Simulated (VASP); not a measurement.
Be$_{2}$C (antifluorite) is relaxed at rising pressure, each step from the one before. Symmetry mostly holds the structure type, and other phases were not tried. The k-mesh is the same at all pressures shown.

Input:

Be₂C is taken in the cubic space group Fm-3m (No. 225), Pearson symbol cF12. Cell: a = 4.2721 Å, b = 4.2721 Å, c = 4.2721 Å, α = 90.00°, β = 90.00°, γ = 90.00°. Be on 8c has 4 C at 1.850 Å and 6 Be at 2.136 Å. C on 4a has 8 Be at 1.850 Å (cubic). (Neighbours: up to the widest gap in distance over summed covalent radii, below 1.35, at either atom.)
(The calculation used a cell of 3 atoms; values per cell refer to that cell.)

Method: LDA (Ceperley-Alder, Perdew-Zunger), VASP's LDA PAW potentials (set 64) (plane waves; VASP). Numerical set-up: 620 eV cut-off, 9×9×9 Γ-centred mesh, Gaussian smearing of 0.050 eV, potentials Be C.

```json
[
 {"P (GPa)": "0", "V (Å³/atom)": "6.50", "H − H(0) (eV/atom)": "0.000", "space group": "Fm-3m", "k-mesh": "9×9×9"},
 {"P (GPa)": "5", "V (Å³/atom)": "6.35", "H − H(0) (eV/atom)": "0.201", "space group": "Fm-3m", "k-mesh": "9×9×9"},
 {"P (GPa)": "10", "V (Å³/atom)": "6.22", "H − H(0) (eV/atom)": "0.397", "space group": "Fm-3m", "k-mesh": "9×9×9"},
 {"P (GPa)": "20", "V (Å³/atom)": "5.99", "H − H(0) (eV/atom)": "0.778", "space group": "Fm-3m", "k-mesh": "9×9×9"},
 {"P (GPa)": "30", "V (Å³/atom)": "5.80", "H − H(0) (eV/atom)": "1.146", "space group": "Fm-3m", "k-mesh": "9×9×9"},
 {"P (GPa)": "45", "V (Å³/atom)": "5.54", "H − H(0) (eV/atom)": "1.677", "space group": "Fm-3m", "k-mesh": "9×9×9"}
]
```

Pressures at which the relaxation failed are left out.
